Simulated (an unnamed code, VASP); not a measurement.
# SnTe (honeycomb SnTe monolayer) in two plane-wave programs, part 2 of 2

One calculation is typed for both programs; each brings its own data sets. How far apart do they land? Of the first pair: The structure shown is the start of the unnamed-code relaxation below; VASP solves that cell, so the two are compared at the walk's first step.

VASP 6.6.1 and the unnamed code.

So far: Starting point; the unnamed code: relaxation, PBE with D3(BJ); VASP: single point, PBE with D3(BJ), start cell, pair 1.

## Step 3: VASP: single point, PBE with D3(BJ), start cell, pair 1 (continued)

Level of this step: PBE with D3(BJ); plane waves and PAW (Te, Sn_d) (VASP).

Numbers of over 12 decimals in the logs are rounded to 6 here.

From OUTCAR (step 3):

```text
ion  position               nearest neighbor table
   1  0.667  0.333  0.475-   2 2.95   2 2.95   2 2.95
   2  0.333  0.667  0.525-   1 2.95   1 2.95   1 2.95

  LATTYP: Found a hexagonal cell.
 ALAT       =     4.1800000000
 C/A-ratio  =     8.2272727273

 Subroutine GETGRP returns: Found  6 space group operations
 (whereof  6 operations were pure point group operations)

The static configuration has the point symmetry C_3v.

 Found     19 irreducible k-points:

   k-points           NKPTS =     19   k-points in BZ     NKDIM =     19   number of bands    NBANDS=     16

   dimension x,y,z NGX =    28 NGY =   28 NGZ =  224
   dimension x,y,z NGXF=    56 NGYF=   56 NGZF=  448

   ENCUT  =  400.0 eV  29.40 Ry    5.42 a.u.   6.82  6.82 56.08*2*pi/ulx,y,z

   NELECT =      20.0000    total number of electrons

 k-points in reciprocal lattice and weights: Automatic mesh
   0.00000000  0.00000000  0.00000000       0.007
   0.08333333  0.00000000  0.00000000       0.042
   0.16666667  0.00000000  0.00000000       0.042
   0.25000000  0.00000000  0.00000000       0.042
   0.33333333  0.00000000  0.00000000       0.042
   0.41666667 -0.00000000  0.00000000       0.042
   0.50000000  0.00000000  0.00000000       0.021
   0.08333333  0.08333333  0.00000000       0.042
   0.16666667  0.08333333  0.00000000       0.083
[...]
0.33333333  0.25000000  0.00000000       0.083
   0.33333333  0.33333333  0.00000000       0.014

 dipolmoment           0.000000      0.000000     -0.046095 electrons x Angstroem

 average (electrostatic) potential at core
       1 -97.4518       2-110.1871

 E-fermi :  -3.0068

 k-point     1 :       0.0000    0.0000    0.0000
  band No.  band energies     occupation
    ...
      6     -15.0552      2.00000
      7      -9.4461      2.00000
      8      -4.2101      2.00000
      9      -3.9459      2.00000
     10      -3.9459      2.00000
     11      -1.8472      0.00000
     12      -0.2328      0.00000
     13      -0.2328      0.00000
     14       0.7315      0.00000
     15       1.1511      0.00000
    ...

 k-point     2 :       0.0833    0.0000    0.0000
  band No.  band energies     occupation
    ...
      6     -14.9984      2.00000
      7      -9.4351      2.00000
      8      -4.5178      2.00000
      9      -4.1105      2.00000
     10      -4.0577      2.00000
     11      -1.4974      0.00000
     12      -0.4089      0.00000
     13      -0.1344      0.00000
     14       0.8259      0.00000
     15       1.2374      0.00000
    ...

 k-point     3 :       0.1667    0.0000    0.0000
  band No.  band energies     occupation
    ...
      6     -14.8338      2.00000
      7      -9.4273      2.00000
      8      -5.3580      2.00000
      9      -4.3276      2.00000
     10      -4.0804      2.00000
     11      -1.5229      0.00000
     12      -0.2547      0.00000
     13       0.0599      0.00000
     14       1.0834      0.00000
     15       1.4565      0.00000
    ...

 Edisp (eV)   -0.42589

  Total      -0.42995    -0.42995    -0.03437     0.00000     0.00000     0.00000
  in kB      -1.32377    -1.32377    -0.10581     0.00000     0.00000     0.00000
  external pressure =       -0.92 kB  Pullay stress =        0.00 kB

  energy-cutoff  :      400.00
  volume of cell :      520.37
      direct lattice vectors                 reciprocal lattice vectors
     4.180000000  0.000000000  0.000000000     0.239234450  0.138122081  0.000000000
    -2.090000000  3.619986000  0.000000000     0.000000000  0.276244162  0.000000000
     0.000000000  0.000000000 34.390000000     0.000000000  0.000000000  0.029078220

 POSITION                                       TOTAL-FORCE (eV/Angst)
 -----------------------------------------------------------------------------------
      2.09000      1.20666     16.35000         0.000000      0.000000      0.009741
      0.00000      2.41332     18.04000        -0.000000     -0.000000     -0.009741
 -----------------------------------------------------------------------------------
    total drift:                               -0.000001     -0.000001     -0.000135

  FREE ENERGIE OF THE ION-ELECTRON SYSTEM (eV)
  ---------------------------------------------------
  free  energy   TOTEN  =        -7.7405993482 eV

  energy  without entropy=       -7.7405993471  energy(sigma->0) =       -7.74059935

 vacuum level on the upper side and lower side of the slab         1.057         1.608

 total charge
# of ion       s       p       d       tot
------------------------------------------
    1        1.389   1.957   0.023   3.369
    2        1.319   0.851   9.965  12.136
--------------------------------------------------
tot          2.708   2.809   9.988  15.505

[... 3 further parts left out ...]
```

## Step 4: Differences

Known differences besides the potentials themselves: the unnamed code cuts the interaction across the vacuum, VASP repeats the sheet with a dipole correction (LDIPOL); the data sets hold 30 valence electrons in the unnamed code (on its default PAW (the set named soft_2) files) and 20 in VASP; the cutoff is 420 eV in the unnamed code and 400 eV in VASP. Total energies have different zeros and are not compared.

The largest component of a force difference here is 30 meV/Å. Where the cell holds vacuum, a pressure given here is an average over it and none of the material.

## Step 5: Other set-ups

Further runs change the set-up of one program: the unnamed code's method, potentials or start, or VASP's data sets, cutoff or form of LDA. The table gives that difference for each run.

| run | r.m.s. force difference (meV/Å) |
| --- | --- |
| as above | 17 |
| VASP with the data sets Te and Sn_sv_GW and a cutoff of 520 eV | 9.1 |

## Step 6: unnamed code: relaxation, PBE with D3(BJ)

This run makes the geometry at which the two programs are then compared.

The structure compared here is the end of the unnamed-code relaxation.

This is the run of step 2 again, met here at its other cell.

## Step 7: VASP: single point, PBE with D3(BJ), relaxed cell, pair 2

The same cell, functional, mesh and smearing now go to VASP, with its own data sets.

Input file INCAR:

```
SYSTEM = SnTe
PREC = Accurate
ENCUT = 400
EDIFF = 1E-06
NELM = 120
ISMEAR = -1
SIGMA = 0.05
LREAL = .FALSE.
ALGO = Normal
GGA = PE
IVDW = 12
NBANDS = 16
LORBIT = 11
LWAVE = .FALSE.
LCHARG = .FALSE.
ISIF = 2
LDIPOL = .TRUE.
IDIPOL = 3
DIPOL = 0.5 0.5 0.5
LVHAR = .TRUE.
LASPH = .TRUE.
GGA_COMPAT = .FALSE.
EFERMI = MIDGAP
NELMDL = -8
```

Input file POSCAR:

```
SnTe
1.0
    4.1179492036      0.0000000000      0.0000000000
   -2.0589746018      3.5662486218      0.0000000000
    0.0000000000      0.0000000000     34.3900000011
Te Sn
1 1
Direct
    0.6666666667      0.3333333333      0.4751437996
    0.3333333334      0.6666666666      0.5248562004
```

Input file KPOINTS:

```
Automatic mesh
0
Gamma
12 12 1
0 0 0
```

The projector-augmented-wave data sets are Te and Sn_d (PBE family, release 64).

Started as:

```console
> mpirun -np 1 vasp_std
```

What it wrote:

```text
[... set-up lines as in an earlier step ...]
 entering main loop
       N       E                     dE             d eps       ncg     rms          rms(c)
DAV:   1     0.100584291876E+03    0.10058E+03   -0.70573E+03   768   0.691E+02
DAV:   2     0.193880864154E+01   -0.98645E+02   -0.96452E+02   768   0.187E+02
DAV:   3    -0.710710306212E+01   -0.90459E+01   -0.90240E+01   808   0.615E+01
DAV:   4    -0.739535751790E+01   -0.28825E+00   -0.28820E+00   896   0.134E+01
[...]
DAV:  23    -0.730860947135E+01   -0.28836E-05   -0.36151E-08   536   0.598E-04    0.216E-04
DAV:  24    -0.730861070173E+01   -0.12304E-05   -0.22998E-08   568   0.580E-04    0.358E-04
DAV:  25    -0.730861122559E+01   -0.52385E-06   -0.79438E-09   560   0.439E-04
   1 F= -.77469242E+01 E0= -.77469242E+01  d E =-.254178E-08
```

From OUTCAR (step 7):

```text
 Edisp (eV)   -0.43831

  Total      -0.00854    -0.00854     0.03360     0.00000    -0.00000     0.00000
  in kB      -0.02709    -0.02709     0.10658     0.00000    -0.00000     0.00000
  external pressure =        0.02 kB  Pullay stress =        0.00 kB

 POSITION                                       TOTAL-FORCE (eV/Angst)
 -----------------------------------------------------------------------------------
      2.05897      1.18875     16.34020         0.000000     -0.000000     -0.030167
      0.00000      2.37750     18.04980        -0.000000      0.000000      0.030167
 -----------------------------------------------------------------------------------
    total drift:                               -0.000001      0.000000     -0.000544

  FREE ENERGIE OF THE ION-ELECTRON SYSTEM (eV)
  ---------------------------------------------------
  free  energy   TOTEN  =        -7.7469242035 eV

  energy  without entropy=       -7.7469242010  energy(sigma->0) =       -7.74692420

[... 1 part as in an earlier step ...]

[... 2 further parts left out ...]
[key lines of the parts left out:]
E-fermi :  -2.9255
```

## Step 8: Side by side

What differs besides the data sets and the points named for the pairs above, as far as they apply: the data sets hold 30 valence electrons in the unnamed code (on its default PAW (the set named soft_2) files) and 20 in VASP. Total energies have different zeros and are not compared.

Compared:

| quantity | unnamed code | VASP | difference |
| --- | --- | --- | --- |
| gap on the k mesh (eV) | 1.765 | 1.765 | +0.001 |

The largest component of a force difference here is 31 meV/Å. A gap on the mesh is an upper bound, since the band edges may lie between its points. Where the cell holds vacuum, a pressure given here is an average over it and none of the material.

## Step 9: Results

```json
{
 "r.m.s. force difference (single point, PBE with D3(BJ), start cell, pair 1)": "17 meV/Å",
 "r.m.s. force difference (single point, PBE with D3(BJ), relaxed cell, pair 2)": "18 meV/Å"
}
```

What this shows: The r.m.s. force difference is 18 meV/Å (single point, PBE with D3(BJ), relaxed cell, pair 2), beyond the 12 meV/Å picked in this series as the mark of a large difference. The data sets hold unlike numbers of valence electrons (30 in the unnamed code and 20 in VASP), so part of the differences may come from the potentials. Single point, PBE with D3(BJ), start cell, pair 1, VASP with the data sets Te and Sn_sv_GW and a cutoff of 520 eV: r.m.s. force difference goes from 17 to 9.1 meV/Å. What causes the difference of the single point, PBE with D3(BJ), relaxed cell, pair 2 pair stays open here. Such differences can come from data sets, numerical settings and the points named under the comparisons, not from the functional's error against experiment.

[Lines on the potential files, build, host, timing and source positions are cut from VASP's logs without a mark.]

[Logs are printed without paths, hosts, clocks, repeated set-up lines and the standing remarks that a program may print on its own settings, such as how far it seeks lower states.]

[Hosts, paths, dates, database ids (printed as entryN), source tags and the programs' standing remarks are cut or masked in the printed files.]

[VASP runs that did not converge can be left out without a line of their own.]
